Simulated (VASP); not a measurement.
# KTa10 in VASP: single point with PBEsol

Aim: the single point of KTa10 with PBEsol.

All numbers are computed with VASP 6.6.1; they aren't measurements. Logs are shortened: lines on timing, memory, paths and dates and some standing lists are left out, and cuts for length are marked.

## (1) The cell of the first run

The cell holds a slab with vacuum, 22 atoms: a = 6.620 Å, b = 6.620 Å, c = 27.464 Å, α = 90.00°, β = 90.00°, γ = 90.00°.

## (2) Single point, PBEsol

The input, INCAR:

```
PREC     = Accurate       # precision mode
ENCUT    = 520            # plane-wave cutoff, eV
EDIFF    = 1E-6           # SCF threshold, eV
ISMEAR   = -1             # smearing method
SIGMA    = 0.1            # smearing width, eV
LREAL    = Auto         
LASPH    = True           # aspherical terms in the spheres
NELM     = 100            # most SCF steps
ALGO     = Normal         # electronic algorithm
ISIF     = 2              # what is computed and relaxed
LWAVE    = False          # write WAVECAR
LCHARG   = False          # write CHGCAR
LDIPOL   = True         
IDIPOL   = 3            
DIPOL    = 0.5 0.5 0.466
GGA      = PS             # functional
NBANDS   = 136            # bands
KPAR     = 4
```

The input, KPOINTS:

```
regular mesh
0
Gamma
  5 5 1
```

The input, POSCAR:

```
KTa10
1.0
    6.6200000000      0.0000000000      0.0000000000
    0.0000000000      6.6200000000      0.0000000000
    0.0000000000      0.0000000000     27.4639587171
Ta K
20 2
Direct
    0.0000000000      0.0000000000      0.3277022112
    0.2500000000      0.2500000000      0.3879630067
    0.0000000000      0.0000000000      0.4468071011
    0.2500000000      0.2500000000      0.5075876162
    0.0000000000      0.0000000000      0.5581503859
    0.0000000000      0.5000000000      0.3277022112
    0.2500000000      0.7500000000      0.3879630067
    0.0000000000      0.5000000000      0.4468071011
    0.2500000000      0.7500000000      0.5070452366
    0.0000000000      0.5000000000      0.5581503859
    0.5000000000      0.0000000000      0.3277022112
    0.7500000000      0.2500000000      0.3879630067
    0.5000000000      0.0000000000      0.4468071011
    0.7500000000      0.2500000000      0.5070452366
    0.5000000000      0.0000000000      0.5581503859
    0.5000000000      0.5000000000      0.3277022112
    0.7500000000      0.7500000000      0.3879630067
    0.5000000000      0.5000000000      0.4468071011
    0.7500000000      0.7500000000      0.5075876162
    0.5000000000      0.5000000000      0.5581503859
    0.2500000000      0.2500000000      0.6657897005
    0.7500000000      0.7500000000      0.6657897005
```

Potentials or basis: VASP PAW PBE potentials, release 64 (Ta_pv, K_sv).

Launch:

```sh
$ cat potpaw_PBE.64/Ta_pv/POTCAR potpaw_PBE.64/K_sv/POTCAR > POTCAR
$ mpirun -np 4 vasp_std > vasp.out
```

OUTCAR:

```text
PREC = Accurate
   ENCUT = 520
   EDIFF = 1E-6
   ISMEAR = -1
   LREAL = Auto
   LASPH = True
   NELM = 100
   ISIF = 2
   GGA = PS

 ion  position               nearest neighbor table
   1  0.000  0.000  0.328-   2 2.87   7 2.87  12 2.87  17 2.87   3 3.27   6 3.31  11 3.31   6 3.31
                            11 3.31
   2  0.250  0.250  0.388-   3 2.84   8 2.84  13 2.84  18 2.84  11 2.87   6 2.87  16 2.87   1 2.87
                             4 3.29  12 3.31   7 3.31   7 3.31  12 3.31
   3  0.000  0.000  0.447-   2 2.84   7 2.84  12 2.84  17 2.84  14 2.87   9 2.87   4 2.87  19 2.87
                             5 3.06   1 3.27  13 3.31   8 3.31   8 3.31  13 3.31
   4  0.250  0.250  0.508-   5 2.72  10 2.72  15 2.72  20 2.72  13 2.87   8 2.87  18 2.87   3 2.87
                             2 3.29  14 3.31   9 3.31   9 3.31  14 3.31
   5  0.000  0.000  0.558-   4 2.72  19 2.72  14 2.73   9 2.73   3 3.06  15 3.31  10 3.31  10 3.31
                            15 3.31
   6  0.000  0.500  0.328-   2 2.87   7 2.87  12 2.87  17 2.87   8 3.27  16 3.31   1 3.31   1 3.31
                            16 3.31
   7  0.250  0.750  0.388-   3 2.84   8 2.84  13 2.84  18 2.84  11 2.87   6 2.87  16 2.87   1 2.87
                             9 3.27  17 3.31   2 3.31   2 3.31  17 3.31
   8  0.000  0.500  0.447-   2 2.84   7 2.84  12 2.84  17 2.84  14 2.87   9 2.87   4 2.87  19 2.87
                            10 3.06   6 3.27  18 3.31   3 3.31   3 3.31  18 3.31
   9  0.250  0.750  0.507-   5 2.73  10 2.73  15 2.73  20 2.73  13 2.87   8 2.87  18 2.87   3 2.87
[... 8 lines left out ...]
                            15 3.06  11 3.27  18 3.31   3 3.31  18 3.31   3 3.31
  14  0.750  0.250  0.507-   5 2.73  10 2.73  15 2.73  20 2.73  13 2.87   8 2.87  18 2.87   3 2.87
                            12 3.27  19 3.31   4 3.31  19 3.31   4 3.31
  15  0.500  0.000  0.558-   4 2.72  19 2.72  14 2.73   9 2.73  13 3.06   5 3.31  20 3.31  20 3.31
                             5 3.31
  16  0.500  0.500  0.328-   2 2.87   7 2.87  12 2.87  17 2.87  18 3.27  11 3.31   6 3.31  11 3.31
                             6 3.31
  17  0.750  0.750  0.388-   3 2.84   8 2.84  13 2.84  18 2.84  11 2.87   6 2.87  16 2.87   1 2.87
                            19 3.29   7 3.31  12 3.31  12 3.31   7 3.31
  18  0.500  0.500  0.447-   2 2.84   7 2.84  12 2.84  17 2.84  14 2.87   9 2.87   4 2.87  19 2.87
                            20 3.06  16 3.27  13 3.31   8 3.31  13 3.31   8 3.31
  19  0.750  0.750  0.508-   5 2.72  10 2.72  15 2.72  20 2.72  13 2.87   8 2.87  18 2.87   3 2.87
                            17 3.29   9 3.31  14 3.31  14 3.31   9 3.31
  20  0.500  0.500  0.558-   4 2.72  19 2.72  14 2.73   9 2.73  18 3.06  10 3.31  15 3.31  15 3.31
                            10 3.31
  21  0.250  0.250  0.666-
  22  0.750  0.750  0.666-

  LATTYP: Found a simple tetragonal cell.
 ALAT       =     6.6200000000
 C/A-ratio  =     4.1486342473

  Lattice vectors:

 A1 = (   6.6200000000,   0.0000000000,   0.0000000000)
 A2 = (   0.0000000000,   6.6200000000,   0.0000000000)
 A3 = (   0.0000000000,   0.0000000000,  27.4639587171)

Analysis of symmetry for initial positions (statically):
=====================================================================
 Subroutine PRICEL returns following result:

  LATTYP: Found a simple tetragonal cell.
 ALAT       =     4.6810468915
 C/A-ratio  =     5.8670548179

  Lattice vectors:

 A1 = (   3.3100000000,  -3.3100000000,   0.0000000000)
 A2 = (   3.3100000000,   3.3100000000,   0.0000000000)
 A3 = (   0.0000000000,   0.0000000000,  27.4639587171)

   2 primitive cells build up your supercell.

 Routine SETGRP: Setting up the symmetry group for a
 simple tetragonal supercell.

 Subroutine GETGRP returns: Found  8 space group operations
 (whereof  4 operations were pure point group operations)
 out of a pool of 16 trial point group operations.

The static configuration has the point symmetry C_2v.
 The point group associated with its full space group is C_4v.

Analysis of symmetry for dynamics (positions and initial velocities):
=====================================================================
 Subroutine PRICEL returns following result:

  LATTYP: Found a simple tetragonal cell.
 ALAT       =     4.6810468915
 C/A-ratio  =     5.8670548179

  Lattice vectors:

 A1 = (   3.3100000000,  -3.3100000000,   0.0000000000)
 A2 = (   3.3100000000,   3.3100000000,   0.0000000000)
 A3 = (   0.0000000000,   0.0000000000,  27.4639587171)

   2 primitive cells build up your supercell.

 Routine SETGRP: Setting up the symmetry group for a
 simple tetragonal supercell.

[... 64 lines left out ...]
     0.000000000  0.030211480  0.000000000     0.000000000  0.200000000  0.000000000
     0.000000000  0.000000000  0.036411357     0.000000000  0.000000000  1.000000000

  Length of vectors
     0.030211480  0.030211480  0.036411357

  Shift w.r.t. Gamma in fractional coordinates (k-lattice)
     0.000000000  0.000000000  0.000000000

 Subroutine IBZKPT returns following result:
 ===========================================

 Found      6 irreducible k-points:

 Following reciprocal coordinates:
            Coordinates               Weight
  0.000000  0.000000  0.000000      1.000000
  0.200000  0.000000  0.000000      4.000000
  0.400000  0.000000  0.000000      4.000000
  0.200000  0.200000  0.000000      4.000000
  0.400000  0.200000  0.000000      8.000000
  0.400000  0.400000  0.000000      4.000000
   k-points           NKPTS =      6   k-points in BZ     NKDIM =      6   number of bands    NBANDS=    136
   number of dos      NEDOS =    301   number of ions     NIONS =     22
   total plane-waves  NPLWV = 525000
   dimension x,y,z NGX =    50 NGY =   50 NGZ =  210
   dimension x,y,z NGXF=   100 NGYF=  100 NGZF=  420
   ions per type =              20   2
   NGX,Y,Z   is equivalent  to a cutoff of  12.56, 12.56, 12.71 a.u.
   NGXF,Y,Z  is equivalent  to a cutoff of  25.11, 25.11, 25.42 a.u.
 SYSTEM =  unknown system
   PREC   = accura    normal or accurate (medium, high low for compatibility)
   ISTART =      0    job   : 0-new  1-cont  2-samecut
   ICHARG =      2    charge: 1-file 2-atom 10-const
   ISPIN  =      1    spin polarized calculation?
   LNONCOLLINEAR =      F non collinear calculations
   LSORBIT =      F    spin-orbit coupling
   LASPH  =      T    aspherical Exc in radial PAW
   ENCUT  =  520.0 eV  38.22 Ry    6.18 a.u.  12.31 12.31 51.06*2*pi/ulx,y,z
   NELM   =    100;   NELMIN=  2; NELMDL= -5     # of ELM steps
   EDIFF  = 0.1E-05   stopping-criterion for ELM
   LREAL  =      T    real-space projection
   EDIFFG = 0.1E-04   stopping-criterion for IOM
   NSW    =      0    number of steps for IOM
   IBRION =     -1    ionic relax: 0-MD 1-quasi-New 2-CG
   NFREE  =      0    steps in history (QN), initial steepest desc. (CG)
   ISIF   =      2    stress and relaxation
   ISYM   =      2    0-nonsym 1-usesym 2-fastsym
   POTIM  = 0.5000    time-step for ionic-motion
   TEBEG  =    0.0;   TEEND  =   0.0 temperature during run
   PSTRESS=    0.0 pullay stress
   NELECT =     238.0000    total number of electrons
   NUPDOWN=      -1.0000    fix difference up-down
   EMIN   =  10.00;   EMAX   =-10.00  energy-range for DOS
   EFERMI =   0.00;   METHOD = LEGACY
   ISMEAR =    -1;   SIGMA  =   0.10  broadening in eV -4-tet -1-fermi 0-gaus
   EFERMI_NEDOS =   21; number of points for ismear=-14 and -15
   IALGO  =     38    algorithm
   IMIX   =      4    mixing-type and parameters
     AMIX     =   0.40;   BMIX     =  1.00
     AMIX_MAG =   1.60;   BMIX_MAG =  1.00
  volume/ion in A,a.u.               =      54.71       369.19
  Fermi-wavevector in a.u.,A,eV,Ry     =   0.953764  1.802352 12.376746  0.909665
  Thomas-Fermi vector in A             =   2.082449
   LORBIT       =      0    0 simple, 1 ext, 2 COOP (PROOUT), +10 PAW based schemes
   GGA     = PS    functional components
   LHFCALC =     F    Hartree Fock is set to
   AEXX    =    0.0000 exact exchange contribution
   IVDW    =     0    specifies the selected vdW correction
   LEPSILON=     F    determine dielectric tensor
   LRPA    =     F    only Hartree local field effects (RPA)
 non-spin polarized calculation
  energy-cutoff  :      520.00
  volume of cell :     1203.59
 maximum number of plane-waves:     32421
 NGX is ok and might be reduce to    50
   NGX = 25   NGY = 25   NGZ =103

 dipolmoment           0.000000      0.000000      0.912808 electrons x Angstroem

 number of electron     237.9999950 magnetization

 dipolmoment           0.000000      0.000000     -0.515236 electrons x Angstroem

 Free energy of the ion-electron system (eV)
  ---------------------------------------------------
  ext. energy  EPLUGINS =         0.00000000
  ---------------------------------------------------
  free energy    TOTEN  =      -238.80910934 eV

  energy without entropy =     -238.12254182  energy(sigma->0) =     -238.46582558

 E-fermi :  -0.0780     XC(G=0):  -5.2829

 val. band max:       -0.1084928374   @ k =   0.4000   0.4000   0.0000
 cond. band min:      -0.0231007440   @ k =   0.4000   0.0000   0.0000
 fundamental gap:      0.0853920935
 Fermi energy:        -0.0780216685

 k-point     1 :       0.0000    0.0000    0.0000
  band No.  band energies     occupation
      1     -34.8942      2.00000
      2     -34.8939      2.00000
      3     -34.8900      2.00000
      4     -34.8900      2.00000
      5     -34.8857      2.00000
      6     -34.8857      2.00000
[... 793 lines left out ...]
    130       0.3919      0.01804
    131       0.4034      0.01609
 [bands above 131 left out]

------------------------ aborting loop because EDIFF is reached ----------------------------------------

 vacuum level on the upper side and lower side of the slab       (xc-potential included)        -1.310         0.814

  FORCE on cell =-STRESS in cart. coord.  units (eV):
  Direction    XX          YY          ZZ          XY          YZ          ZX
  --------------------------------------------------------------------------------------
  -------------------------------------------------------------------------------------
  Total      -20.3653619    -20.3653619    -11.6745279      0.0000000      0.0000000      0.0000000
  in kB      -27.1096305    -27.1096305    -15.5407077      0.0000000      0.0000000      0.0000000
  external PRESSURE =     -23.2533229 kB  Pullay stress =       0.0000000 kB

 VOLUME and BASIS-vectors are now :
 -----------------------------------------------------------------------------
  energy-cutoff  :      520.00
  volume of cell :     1203.59
      direct lattice vectors                 reciprocal lattice vectors
     6.620000000  0.000000000  0.000000000     0.151057402  0.000000000  0.000000000
     0.000000000  6.620000000  0.000000000     0.000000000  0.151057402  0.000000000
     0.000000000  0.000000000 27.463958717     0.000000000  0.000000000  0.036411357

 POSITION                                       TOTAL-FORCE (eV/Angst)
 -----------------------------------------------------------------------------------
      0.00000      0.00000      9.00000         0.000000      0.000000      1.770949
      1.65500      1.65500     10.65500         0.000000     -0.000000     -1.763858
      0.00000      0.00000     12.27109         0.000000      0.000000     -0.006283
      1.65500      1.65500     13.94037        -0.000000      0.000000      0.002579
      0.00000      0.00000     15.32902         0.000000     -0.000000      0.009277
      0.00000      3.31000      9.00000         0.000000     -0.000000      1.770949
[... 14 lines left out ...]
      1.65500      1.65500     18.28522         0.000000     -0.000000      0.003395
      4.96500      4.96500     18.28522         0.000000      0.000000      0.003395
 -----------------------------------------------------------------------------------
    total drift:                                0.000000     -0.000000      0.010936

  FREE ENERGIE OF THE ION-ELECTRON SYSTEM (eV)
  ---------------------------------------------------
  free  energy   TOTEN  =      -238.8091093362 eV

  energy  without entropy=     -238.1225418246  energy(sigma->0) =     -238.46582558

 vacuum level on the upper side and lower side of the slab         1.587         3.750
```

It took 32 min on 4 MPI ranks of AMD EPYC 7R43 (Zen 3), shared host; peak memory 1.3 GiB.

What came out:

```yaml
Free_energy: -238.8091 eV
Largest_force: 1.774 eV/Å
Band_gap_on_the_k_mesh: zero (bands 119 and 120 overlap by 0.65 eV)
```

Forces in eV/Å, atoms in the order of the input:
```
Ta   0.000  0.000  1.771
Ta   0.000  0.000 -1.764
Ta   0.000  0.000 -0.006
Ta   0.000  0.000  0.003
Ta   0.000  0.000  0.009
Ta   0.000  0.000  1.771
Ta   0.000  0.000 -1.774
Ta   0.000  0.000 -0.006
Ta   0.000  0.000 -0.016
Ta   0.000  0.000  0.009
Ta   0.000  0.000  1.771
Ta   0.000  0.000 -1.774
Ta   0.000  0.000 -0.006
Ta   0.000  0.000 -0.016
Ta   0.000  0.000  0.009
Ta   0.000  0.000  1.771
Ta   0.000  0.000 -1.764
Ta   0.000  0.000 -0.006
Ta   0.000  0.000  0.003
Ta   0.000  0.000  0.009
K    0.000  0.000  0.003
K    0.000  0.000  0.003
```

Levels at points of the mesh, in eV from the Fermi level:
```tsv
k point	band 114	band 115	band 116	band 117	band 118	band 119	band 120	band 121	band 122	band 123
(0.00, 0.00, 0.00)	-0.34	-0.16	-0.16	-0.07	0.38	0.38	0.39	0.40	0.46	0.46
```

Caveat: the PAW data sets were made with another functional, which shifts forces and pressure a little; spin-orbit coupling is left out, which moves the levels of the heavy elements.

The gap in the log of VASP goes by the Fermi energy; the results here count the filled bands.